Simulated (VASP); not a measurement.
```
Nb
1.0
   -1.68300     1.68300     1.68300
    1.68300    -1.68300     1.68300
    1.68300     1.68300    -1.68300
Nb
1
Cartesian
  0.00000   0.00000   0.00000
```

The base run (VASP): PBE GGA, plane waves, VASP's PBE PAW potentials (set 64). Settings: 400 eV cut-off, 14×14×14 Γ-centred mesh, first-order Methfessel-Paxton smearing of 0.10 eV, potentials Nb_sv.

The k-point spacing (KSPACING) is varied, and the choice of a Γ-centred mesh (KGAMMA) changes between rows too, so the rows don't show the effect of spacing alone. ΔE counts from the most expensive setting. The base run took about 6 core-seconds. Costs are core time on shared hosts, one run each; read them as rough ratios.

Pressures at a finite cut-off, here 400 eV, hold a Pulay part, which wasn't tested here.

```json
[
 {"setting": "KGAMMA = .FALSE., KSPACING = 0.8, KPOINTS file removed", "cost over the base run": "about 1/4", "electronic steps": "12", "ΔE (meV/atom)": "-102.5", "pressure (GPa)": "-11.06"},
 {"setting": "KGAMMA = .TRUE., KSPACING = 0.6, KPOINTS file removed", "cost over the base run": "about 1/3", "electronic steps": "12", "ΔE (meV/atom)": "64.4", "pressure (GPa)": "-10.53"},
 {"setting": "KGAMMA = .FALSE., KSPACING = 0.35, KPOINTS file removed", "cost over the base run": "about 1/2", "electronic steps": "12", "ΔE (meV/atom)": "30.0", "pressure (GPa)": "-8.77"},
 {"setting": "KGAMMA = .TRUE., KSPACING = 0.3, KPOINTS file removed", "cost over the base run": "about 1/2", "electronic steps": "12", "ΔE (meV/atom)": "-9.7", "pressure (GPa)": "-8.85"},
 {"setting": "KGAMMA = .TRUE., KSPACING = 0.25, KPOINTS file removed", "cost over the base run": "within a factor of 2", "electronic steps": "12", "ΔE (meV/atom)": "1.6", "pressure (GPa)": "-8.12"},
 {"setting": "base run", "cost over the base run": "reference", "electronic steps": "12", "ΔE (meV/atom)": "0.0", "pressure (GPa)": "-8.25"}
]
```

Left out are runs that failed, have no time on record or changed the cell.

The compound is Nb in the bcc structure. The cell was not relaxed at this level.
